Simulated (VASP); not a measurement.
OSZICAR of a VASP run on Al₃₁TiO₄₈:

**OSZICAR**
```
...
RMM:   6    -0.610246454975E+03    0.32671E-03   -0.39579E-02   540   0.343E-01    0.486E-01
RMM:   7    -0.610244444665E+03    0.20103E-02   -0.10897E-02   466   0.195E-01    0.210E-01
RMM:   8    -0.610244433612E+03    0.11053E-04   -0.17952E-03   485   0.788E-02    0.101E-01
RMM:   9    -0.610244461846E+03   -0.28235E-04   -0.60091E-04   466   0.515E-02    0.421E-02
RMM:  10    -0.610244433067E+03    0.28779E-04   -0.11457E-04   449   0.220E-02    0.216E-02
RMM:  11    -0.610244435560E+03   -0.24924E-05   -0.86776E-05   424   0.184E-02
   2 F= -.61024444E+03 E0= -.61024444E+03  d E =-.345564E+00
       N       E                     dE             d eps       ncg     rms          rms(c)
DAV:   1    -0.610552192030E+03   -0.30776E+00   -0.28561E+01   484   0.131E+01    0.131E+00
RMM:   2    -0.610580844313E+03   -0.28652E-01   -0.89641E-01   466   0.233E+00    0.137E+00
RMM:   3    -0.610576524901E+03    0.43194E-02   -0.12538E-01   481   0.809E-01    0.706E-01
RMM:   4    -0.610566759387E+03    0.97655E-02   -0.35674E-02   467   0.394E-01    0.798E-01
RMM:   5    -0.610562552040E+03    0.42073E-02   -0.36333E-02   466   0.355E-01    0.274E-01
RMM:   6    -0.610562265774E+03    0.28627E-03   -0.60351E-03   522   0.135E-01    0.217E-01
RMM:   7    -0.610561823311E+03    0.44246E-03   -0.36105E-03   466   0.108E-01    0.747E-02
RMM:   8    -0.610561815598E+03    0.77129E-05   -0.46412E-04   484   0.398E-02    0.456E-02
RMM:   9    -0.610561825518E+03   -0.99200E-05   -0.23889E-04   465   0.318E-02    0.289E-02
RMM:  10    -0.610561811982E+03    0.13536E-04   -0.32640E-05   329   0.124E-02    0.140E-02
RMM:  11    -0.610561812207E+03   -0.22563E-06   -0.31361E-05   327   0.109E-02
   3 F= -.61056181E+03 E0= -.61056181E+03  d E =-.662940E+00
       N       E                     dE             d eps       ncg     rms          rms(c)
DAV:   1    -0.610596425643E+03   -0.34614E-01   -0.52362E+01   492   0.178E+01    0.182E+00
RMM:   2    -0.610689494332E+03   -0.93069E-01   -0.12874E+00   466   0.285E+00    0.294E+00
RMM:   3    -0.610696710115E+03   -0.72158E-02   -0.13604E-01   477   0.956E-01    0.198E+00
RMM:   4    -0.610691579214E+03    0.51309E-02   -0.33890E-02   466   0.432E-01    0.186E+00
RMM:   5    -0.610682227036E+03    0.93522E-02   -0.41447E-02   466   0.404E-01    0.675E-01
RMM:   6    -0.610681640332E+03    0.58670E-03   -0.54804E-03   504   0.150E-01    0.613E-01
RMM:   7    -0.610678840981E+03    0.27994E-02   -0.53187E-03   466   0.144E-01    0.307E-01
RMM:   8    -0.610678671234E+03    0.16975E-03   -0.15107E-03   466   0.693E-02    0.133E-01
RMM:   9    -0.610678723429E+03   -0.52195E-04   -0.47948E-04   466   0.450E-02    0.147E-01
RMM:  10    -0.610678574882E+03    0.14855E-03   -0.18376E-04   453   0.261E-02    0.394E-02
RMM:  11    -0.610678548168E+03    0.26715E-04   -0.19071E-04   455   0.257E-02    0.728E-03
RMM:  12    -0.610678553693E+03   -0.55252E-05   -0.45290E-05   366   0.124E-02
   4 F= -.61067855E+03 E0= -.61067855E+03  d E =-.116741E+00
       N       E                     dE             d eps       ncg     rms          rms(c)
DAV:   1    -0.610679377892E+03   -0.82972E-03   -0.69346E-01   540   0.204E+00    0.204E-01
RMM:   2    -0.610680651139E+03   -0.12732E-02   -0.17088E-02   466   0.325E-01    0.328E-01
RMM:   3    -0.610680733121E+03   -0.81981E-04   -0.18574E-03   485   0.110E-01    0.216E-01
RMM:   4    -0.610680632202E+03    0.10092E-03   -0.41374E-04   466   0.482E-02    0.196E-01
RMM:   5    -0.610680544590E+03    0.87612E-04   -0.62729E-04   466   0.485E-02    0.646E-02
RMM:   6    -0.610680521403E+03    0.23187E-04   -0.52872E-05   383   0.163E-02    0.546E-02
RMM:   7    -0.610680494303E+03    0.27100E-04   -0.52666E-05   406   0.149E-02    0.168E-02
RMM:   8    -0.610680494643E+03   -0.33985E-06   -0.12795E-05   274   0.688E-03
   5 F= -.61068049E+03 E0= -.61068049E+03  d E =-.118682E+00
       N       E                     dE             d eps       ncg     rms          rms(c)
DAV:   1    -0.610690949058E+03   -0.10455E-01   -0.12900E+01   482   0.889E+00    0.628E-01
RMM:   2    -0.610712331488E+03   -0.21382E-01   -0.27705E-01   466   0.129E+00    0.446E-01
RMM:   3    -0.610713237906E+03   -0.90642E-03   -0.26731E-02   468   0.431E-01    0.243E-01
RMM:   4    -0.610712239433E+03    0.99847E-03   -0.57996E-03   473   0.178E-01    0.206E-01
RMM:   5    -0.610711672934E+03    0.56650E-03   -0.32387E-03   466   0.123E-01    0.459E-02
RMM:   6    -0.610711717868E+03   -0.44935E-04   -0.68128E-04   516   0.537E-02    0.426E-02
RMM:   7    -0.610711715804E+03    0.20645E-05   -0.12825E-04   464   0.243E-02    0.198E-02
RMM:   8    -0.610711717899E+03   -0.20954E-05   -0.19939E-05   287   0.101E-02
   6 F= -.61071172E+03 E0= -.61071172E+03  d E =-.312233E-01
       N       E                     dE             d eps       ncg     rms          rms(c)
DAV:   1    -0.610711745581E+03   -0.29777E-04   -0.45504E-02   532   0.527E-01    0.371E-02
RMM:   2    -0.610711820488E+03   -0.74907E-04   -0.96941E-04   466   0.761E-02    0.261E-02
RMM:   3    -0.610711825005E+03   -0.45173E-05   -0.97459E-05   460   0.254E-02    0.137E-02
RMM:   4    -0.610711822331E+03    0.26746E-05   -0.19803E-05   278   0.101E-02
   7 F= -.61071182E+03 E0= -.61071182E+03  d E =-.313277E-01
       N       E                     dE             d eps       ncg     rms          rms(c)
DAV:   1    -0.610715258395E+03   -0.34334E-02   -0.35336E+00   482   0.463E+00    0.335E-01
RMM:   2    -0.610720803831E+03   -0.55454E-02   -0.76815E-02   466   0.661E-01    0.234E-01
RMM:   3    -0.610720840691E+03   -0.36860E-04   -0.69189E-03   469   0.216E-01    0.137E-01
RMM:   4    -0.610720540857E+03    0.29983E-03   -0.17391E-03   469   0.930E-02    0.114E-01
RMM:   5    -0.610720371114E+03    0.16974E-03   -0.92814E-04   466   0.657E-02    0.257E-02
RMM:   6    -0.610720383657E+03   -0.12543E-04   -0.24905E-04   499   0.291E-02    0.188E-02
RMM:   7    -0.610720382878E+03    0.77960E-06   -0.31781E-05   308   0.118E-02
   8 F= -.61072038E+03 E0= -.61072038E+03  d E =-.856055E-02
       N       E                     dE             d eps       ncg     rms          rms(c)
DAV:   1    -0.610720393790E+03   -0.10132E-04   -0.80320E-03   540   0.221E-01    0.171E-02
RMM:   2    -0.610720405468E+03   -0.11679E-04   -0.17319E-04   466   0.312E-02    0.108E-02
RMM:   3    -0.610720405615E+03   -0.14709E-06   -0.15375E-05   279   0.991E-03    0.659E-03
RMM:   4    -0.610720404892E+03    0.72332E-06   -0.27485E-06   271   0.417E-03
   9 F= -.61072040E+03 E0= -.61072040E+03  d E =-.858256E-02
       N       E                     dE             d eps       ncg     rms          rms(c)
DAV:   1    -0.610721433057E+03   -0.10274E-02   -0.14118E+00   484   0.292E+00    0.198E-01
RMM:   2    -0.610723755513E+03   -0.23225E-02   -0.29639E-02   466   0.420E-01    0.141E-01
RMM:   3    -0.610723878383E+03   -0.12287E-03   -0.29386E-03   468   0.140E-01    0.760E-02
RMM:   4    -0.610723785230E+03    0.93152E-04   -0.65066E-04   475   0.574E-02    0.695E-02
RMM:   5    -0.610723727414E+03    0.57816E-04   -0.31713E-04   466   0.387E-02    0.152E-02
RMM:   6    -0.610723731019E+03   -0.36049E-05   -0.78050E-05   412   0.173E-02
  10 F= -.61072373E+03 E0= -.61072373E+03  d E =-.332613E-02
       N       E                     dE             d eps       ncg     rms          rms(c)
DAV:   1    -0.610723728139E+03   -0.72503E-06   -0.92638E-03   548   0.238E-01    0.166E-02
RMM:   2    -0.610723746755E+03   -0.18616E-04   -0.22048E-04   466   0.359E-02    0.129E-02
RMM:   3    -0.610723748086E+03   -0.13304E-05   -0.21994E-05   289   0.118E-02    0.798E-03
RMM:   4    -0.610723747447E+03    0.63827E-06   -0.38353E-06   273   0.488E-03
  11 F= -.61072375E+03 E0= -.61072375E+03  d E =-.334256E-02
       N       E                     dE             d eps       ncg     rms          rms(c)
DAV:   1    -0.610724159239E+03   -0.41115E-03   -0.60157E-01   484   0.192E+00    0.129E-01
RMM:   2    -0.610725185473E+03   -0.10262E-02   -0.12663E-02   466   0.274E-01    0.739E-02
RMM:   3    -0.610725212415E+03   -0.26942E-04   -0.11530E-03   471   0.887E-02    0.467E-02
RMM:   4    -0.610725178992E+03    0.33422E-04   -0.26491E-04   474   0.367E-02    0.371E-02
RMM:   5    -0.610725160058E+03    0.18935E-04   -0.12341E-04   452   0.240E-02    0.995E-03
RMM:   6    -0.610725160986E+03   -0.92861E-06   -0.24492E-05   309   0.102E-02
  12 F= -.61072516E+03 E0= -.61072516E+03  d E =-.141354E-02
       N       E                     dE             d eps       ncg     rms          rms(c)
DAV:   1    -0.610725160538E+03   -0.48041E-06   -0.82276E-03   540   0.225E-01    0.150E-02
RMM:   2    -0.610725176421E+03   -0.15883E-04   -0.18618E-04   466   0.330E-02    0.974E-03
RMM:   3    -0.610725177013E+03   -0.59181E-06   -0.16826E-05   279   0.105E-02    0.664E-03
RMM:   4    -0.610725176560E+03    0.45306E-06   -0.31187E-06   270   0.439E-03
  13 F= -.61072518E+03 E0= -.61072518E+03  d E =-.142911E-02
       N       E                     dE             d eps       ncg     rms          rms(c)
DAV:   1    -0.610725310994E+03   -0.13398E-03   -0.22341E-01   484   0.117E+00    0.824E-02
RMM:   2    -0.610725690112E+03   -0.37912E-03   -0.48008E-03   466   0.167E-01    0.615E-02
RMM:   3    -0.610725691128E+03   -0.10160E-05   -0.38884E-04   466   0.527E-02    0.311E-02
RMM:   4    -0.610725675288E+03    0.15839E-04   -0.11139E-04   451   0.233E-02    0.292E-02
RMM:   5    -0.610725666113E+03    0.91751E-05   -0.44916E-05   395   0.145E-02
  14 F= -.61072567E+03 E0= -.61072567E+03  d E =-.489553E-03
```

**Question.** Which electronic solver shows in the log?

**Answer.** Each ionic step shown in full opens with blocked Davidson (DAV) and then goes on with RMM-DIIS (RMM). The INCAR had ALGO = Fast.

**Question.** Can the final energy be trusted as converged?

**Answer.** The calculation finished and met its thresholds. It stopped with EDIFF = 1E-5, NELM = 100, NSW = 60 and EDIFFG = -0.03 after 14 ionic steps (PBE GGA, plane waves, VASP's PBE PAW potentials (set 64)).  The cell is charged, with a uniform compensating background. The supercell is sampled at Γ alone, which is coarse: total energies, pressure and levels can be off, energies of defects by several tenths of an eV.

The cell is a supercell with a defect, built from Al2O3 (corundum): Ti_Al, charge +1. The run is not spin-polarised, so no state with unpaired spins was tried.
